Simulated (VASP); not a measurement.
Consider the following.

```
CELL_PARAMETERS angstrom
      1.59122    -2.75608     0.00000
      1.59122     2.75608     0.00000
      0.00000     0.00000     5.18010
ATOMIC_POSITIONS crystal
  Ga 0.66667 0.33333 0.50003
  Ga 0.33333 0.66667 0.00003
  N  0.66667 0.33333 0.87697
  N  0.33333 0.66667 0.37697
```

These are PBEsol GGA, VASP's PBE PAW potentials (set 64) (plane waves; VASP) values and carry that method's errors. Run with 600 eV cut-off, 8×8×4 Γ-centred mesh, Gaussian smearing of 0.050 eV, potentials Ga_d N.

Each row applies one change to this cell, which was relaxed at other settings and keeps the small stress of the first row; at a fixed cut-off the stress holds a Pulay part, so it need not integrate to ΔE exactly. Stress is in GPa, positive when the cell is compressed.

| change | ΔE (meV/atom) | σxx | σyy | σzz | largest shear component, with its sign (GPa) |
|---|---|---|---|---|---|
| none | 0.0 | -0.25 | -0.25 | -0.03 | 0.00 |
| isotropic strain of -2.0 % | 26.1 | 12.81 | 12.81 | 12.98 | 0.00 |
| isotropic strain of +3.0 % | … | … | … | … | … |
| isotropic strain of -3.0 % | … | … | … | … | … |
| shear strain γ_xz = +2.0 % | 1.5 | -0.22 | -0.23 | 0.00 | -2.16 |
| biaxial strain of -2.0 % in the xy plane with the ions relaxed | 13.9 | 10.06 | 10.06 | 4.18 | 0.00 |
| shear strain γ_yz = +0.5 % with the ions relaxed | 0.1 | -0.28 | -0.28 | 0.04 | -0.44 |

**Question.** Complete the blanks.

**Answer.** 
- isotropic strain of -3.0 %, ΔE (meV/atom): 60.5
- isotropic strain of -3.0 %, σxx: 20.79
- isotropic strain of -3.0 %, σyy: 20.79
- isotropic strain of -3.0 %, σzz: 20.94
- isotropic strain of -3.0 %, largest shear component, with its sign (GPa): 0.00
- isotropic strain of +3.0 %, ΔE (meV/atom): 48.4
- isotropic strain of +3.0 %, σxx: -13.98
- isotropic strain of +3.0 %, σyy: -13.98
- isotropic strain of +3.0 %, σzz: -13.69
- isotropic strain of +3.0 %, largest shear component, with its sign (GPa): 0.00

Failed runs are left out, and for metals the shear rows, which the mesh's noise covers.

The compound is GaN in the wurtzite structure.
